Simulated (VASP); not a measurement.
# C₂H₄O₂, constrained molecular dynamics: which settings are enough?

C₂H₄O₂, molecule in box, 8 atoms in the cell. PBE, constrained or biased molecular dynamics; PAW potentials C, O, H (PBE set). VASP 6.6.1.

Wanted: energy drift within 1 meV/atom/ps; energy fluctuation within 1 meV/atom.

Held coordinates: all bonds to hydrogen; Force field (from an earlier run): trained on the fly.

POSCAR:
```
H2CO
   1.00000000000000
     9.0000000000000000    0.0000000000000000    0.0000000000000000
     0.0000000000000000   10.0000000000000000    0.0000000000000000
     0.0000000000000000    0.0000000000000000    9.0000000000000000
  C               O               H
     2     2     4
Direct
     0.5037344272734355    0.6064284216252354    0.4608577190925690
     0.5070422780863467    0.3847174998854203    0.5518881890885901
     0.5141500798284795    0.5159780486963921    0.5862196968399541
     0.4930902809964594    0.3381346265784110    0.4279482093789341
     0.3970394945730327    0.5930221043987987    0.4034854414391434
     0.5122360396975099    0.7069492282119653    0.5081668594762564
     0.5946883548084135    0.5875696408461206    0.3822319400377123
     0.5161079247363196    0.3257704597576587    0.6557241546468460
```

## Time step (fs)

| Time step (fs) | Energy drift (meV/atom/ps) | Energy fluctuation (meV/atom) | Time (s) |
|---|---|---|---|
| 4 | 0.0 | 1.1 | 4.7 |
| 3 | 0.0 | 0.6 | 5.9 |
| 2 | 0.0 | 0.3 | 9.1 |
| 1.5 | 0.0 | 0.1 | 12 |
| 1 | 0.0 | 0.1 | 16 |
| 0.5 (reference) | 0.0 | 0.0 | 30 |

Chosen: 2, the loosest value from which every tighter one stays within half of the tolerance.

## All choices together

| Input | Energy drift (meV/atom/ps) | Energy fluctuation (meV/atom) | Time (s) |
|---|---|---|---|
| no constraints at a long step (naive) | no result | no result | 0.9 |
| chosen settings | 0.0 | 0.3 | 9.1 |
| reference settings throughout | 0.0 | 0.0 | 30 |

The tolerance is met.

## The input

INCAR:
```
SYSTEM = H2CO
ANDERSEN_PROB= 0.0          
ENCUT    = 400            ! plane-wave cutoff, eV
IBRION   = 0              ! ionic algorithm
ISIF     = 2              ! what is computed and relaxed
ISMEAR   = 0              ! smearing method
ISYM     = 0            
LCHARG   = .False.        ! write CHGCAR
LWAVE    = .False.        ! write WAVECAR
MDALGO   = 1            
ML_LMLFF = .True.       
ML_MODE  = run          
ML_OUTBLOCK= 10           
NSW      = 5000           ! ionic steps
NWRITE   = 0            
POTIM    = 2.0            ! step
PREC     = Normal         ! precision mode
RANDOM_SEED= 361364 0 0   
SHAKETOL = 1E-6         
SIGMA    = 0.05           ! smearing width, eV
TEBEG    = 300           
```

KPOINTS:
```
k-points
0
Gamma
  1 1 1
```

ICONST:
```
R 1 5 0
R 1 7 0
R 1 6 0
R 2 8 0
```

Commands:
```
cat potpaw_PBE.64/C/POTCAR potpaw_PBE.64/O/POTCAR potpaw_PBE.64/H/POTCAR > POTCAR
cp ../ML_FF ML_FF
cp ../POSCAR.min POSCAR
mpirun -np 4 vasp_gam > vasp.out
```

Limits: ML_FF is the force field of an earlier training run on this subject; POSCAR.min is its relaxed minimum; no thermostat acts, so the chosen run averages 172 K and not 300 K; forces come from a force field fitted to DFT on this subject alone.

The chosen input took VASP 6.6.1 9.1 s on 4 cores (AMD EPYC 9R45 (Zen 5)), a shared host.

## An input that fails: atom out of range

VASP's message: Error reading ICONST (item 1): invalid definition of coordinate.
